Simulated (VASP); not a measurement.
Calculation: PBE GGA, VASP's PBE PAW potentials (set 64) (plane waves; VASP).

VASP input:

**KPOINTS**
```
Regular mesh
0
gamma
 10 10 10
0 0 0
```

INCAR:
```
# general
SYSTEM  = NbC
PREC    = Accurate
ENCUT   = 520
LREAL   = F
LASPH   = T   # aspherical one-centre terms

# electronic loop
EDIFF   = 1E-6   # SCF stop (eV)
NELM    = 100
ALGO    = Normal   # blocked Davidson
LMAXMIX = 4   # l cut-off of mixed one-centre charges

# smearing
ISMEAR  = 1   # Methfessel-Paxton
SIGMA   = 0.1

# functional
GGA     = PE   # PBE

# ions
IBRION  = 2   # conjugate gradients
NSW     = 40   # most ionic steps
ISIF    = 2
EDIFFG  = -0.01

# output
LWAVE   = F
LCHARG  = F
```

File POSCAR:
```
NbC
1.0
  0.0000000000   2.2797000000   2.2797000000
  2.2797000000   0.0000000000   2.2797000000
  2.2797000000   2.2797000000   0.0000000000
Nb C
1 1
Cart
  0.1200000001   0.0500000001  -0.0000000000
  2.2797000000   2.2797000000   2.2797000000
```

POTCAR, in this order: Nb_sv C (PBE.64 set). Program: vasp_std.

Output

File OSZICAR:
```
       N       E                     dE             d eps       ncg     rms          rms(c)
DAV:   1     0.140898702123E+03    0.14090E+03   -0.90770E+03  6776   0.141E+03
DAV:   2    -0.146618310612E+02   -0.15556E+03   -0.14893E+03  7804   0.490E+02
DAV:   3    -0.236048347180E+02   -0.89430E+01   -0.86087E+01 10044   0.918E+01
DAV:   4    -0.242069276924E+02   -0.60209E+00   -0.59930E+00 10500   0.240E+01
DAV:   5    -0.242306747325E+02   -0.23747E-01   -0.23723E-01 10660   0.395E+00    0.125E+01
DAV:   6    -0.206097654169E+02    0.36209E+01   -0.20524E+01 10460   0.384E+01    0.392E+00
DAV:   7    -0.204385840010E+02    0.17118E+00   -0.98036E-01  9888   0.102E+01    0.216E+00
DAV:   8    -0.204324190060E+02    0.61650E-02   -0.12974E-01 10000   0.414E+00    0.635E-01
DAV:   9    -0.204302774060E+02    0.21416E-02   -0.17011E-02  9796   0.131E+00    0.305E-01
DAV:  10    -0.204306712460E+02   -0.39384E-03   -0.12779E-03 10228   0.462E-01    0.734E-02
DAV:  11    -0.204306283491E+02    0.42897E-04   -0.27691E-04  9368   0.127E-01    0.218E-02
DAV:  12    -0.204306299309E+02   -0.15818E-05   -0.19115E-05 10228   0.520E-02    0.509E-03
DAV:  13    -0.204306294882E+02    0.44268E-06   -0.80587E-07  6604   0.120E-02
   1 F= -.20430629E+02 E0= -.20430848E+02  d E =-.204306E+02
       N       E                     dE             d eps       ncg     rms          rms(c)
DAV:   1    -0.204239038589E+02    0.67261E-02   -0.16179E+01  6768   0.535E+01    0.741E-01
DAV:   2    -0.205009250108E+02   -0.77021E-01   -0.86415E-01  8488   0.115E+01    0.381E-01
DAV:   3    -0.205009069399E+02    0.18071E-04   -0.18825E-02 10488   0.156E+00    0.234E-01
DAV:   4    -0.205005011042E+02    0.40584E-03   -0.21010E-03  9188   0.666E-01    0.491E-02
DAV:   5    -0.205005356819E+02   -0.34578E-04   -0.34885E-04  8168   0.214E-01    0.276E-02
DAV:   6    -0.205005392487E+02   -0.35668E-05   -0.36791E-05 10904   0.101E-01    0.805E-03
DAV:   7    -0.205005396385E+02   -0.38978E-06   -0.21517E-06  7496   0.253E-02
   2 F= -.20500540E+02 E0= -.20500715E+02  d E =-.699102E-01
       N       E                     dE             d eps       ncg     rms          rms(c)
DAV:   1    -0.204995133921E+02    0.10259E-02   -0.71613E-01  6768   0.112E+01    0.138E-01
DAV:   2    -0.205029399323E+02   -0.34265E-02   -0.38143E-02  8456   0.237E+00    0.699E-02
DAV:   3    -0.205029522997E+02   -0.12367E-04   -0.99302E-04 11088   0.335E-01    0.368E-02
DAV:   4    -0.205029370157E+02    0.15284E-04   -0.98343E-05  9084   0.140E-01    0.819E-03
DAV:   5    -0.205029388901E+02   -0.18744E-05   -0.19379E-05  8304   0.450E-02    0.548E-03
DAV:   6    -0.205029392733E+02   -0.38327E-06   -0.36460E-06  6956   0.242E-02
   3 F= -.20502939E+02 E0= -.20503109E+02  d E =-.723098E-01
       N       E                     dE             d eps       ncg     rms          rms(c)
DAV:   1    -0.205028971443E+02    0.41746E-04   -0.94576E-03  6784   0.129E+00    0.153E-02
DAV:   2    -0.205029447654E+02   -0.47621E-04   -0.52555E-04  8468   0.272E-01    0.806E-03
DAV:   3    -0.205029448500E+02   -0.84613E-07   -0.13170E-05 10984   0.385E-02    0.416E-03
DAV:   4    -0.205029446180E+02    0.23198E-06   -0.11374E-06  5764   0.169E-02
   4 F= -.20502945E+02 E0= -.20503115E+02  d E =-.723151E-01
       N       E                     dE             d eps       ncg     rms          rms(c)
DAV:   1    -0.205029430093E+02    0.18407E-05   -0.27107E-03  6784   0.690E-01    0.832E-03
DAV:   2    -0.205029558432E+02   -0.12834E-04   -0.14329E-04  8424   0.145E-01    0.428E-03
DAV:   3    -0.205029557886E+02    0.54654E-07   -0.30765E-06  8144   0.209E-02
   5 F= -.20502956E+02 E0= -.20503126E+02  d E =-.111706E-04
```

File OUTCAR:
```
------------------------ aborting loop because EDIFF is reached ----------------------------------------
  FORCE on cell =-STRESS in cart. coord.  units (eV):
  Direction    XX          YY          ZZ          XY          YZ          ZX
  --------------------------------------------------------------------------------------
  Total       -2.0473955     -2.0473948     -2.0473492      0.0000517      0.0000000      0.0000000
  in kB     -138.4360595   -138.4360103   -138.4329317      0.0034959      0.0000000      0.0000000
  external PRESSURE =    -138.4350005 kB  Pullay stress =       0.0000000 kB
  volume of cell :       23.70
      direct lattice vectors                 reciprocal lattice vectors
     0.000000000  2.279700000  2.279700000    -0.219327104  0.219327104  0.219327104
     2.279700000  0.000000000  2.279700000     0.219327104 -0.219327104  0.219327104
     2.279700000  2.279700000  0.000000000     0.219327104  0.219327104 -0.219327104
  FREE ENERGIE OF THE ION-ELECTRON SYSTEM (eV)
  ---------------------------------------------------
  free  energy   TOTEN  =       -20.5029557886 eV

  energy  without entropy=      -20.5034663756  energy(sigma->0) =      -20.50312598

 reached required accuracy - stopping structural energy minimisation
```
(Selected blocks of OUTCAR.)

**CONTCAR**
```
NbC
   1.00000000000000
     0.0000000000000000    2.2797000000000001    2.2797000000000001
     2.2797000000000001    0.0000000000000000    2.2797000000000001
     2.2797000000000001    2.2797000000000001    0.0000000000000000
  Nb              C
     1     1
Direct
     0.9923089014003900    0.0076910985996099    0.0186047739668032
     0.4923382012996120    0.5076617987003879    0.5186808338331980
```

The compound is NbC in the rock salt structure. In the starting cell atoms are displaced from their ideal sites. This run relaxes the ions in a fixed cell. Symmetry was kept, so distortions that lower it aren't found. The electron count is odd and the run is not spin-polarised, which forces a metal.
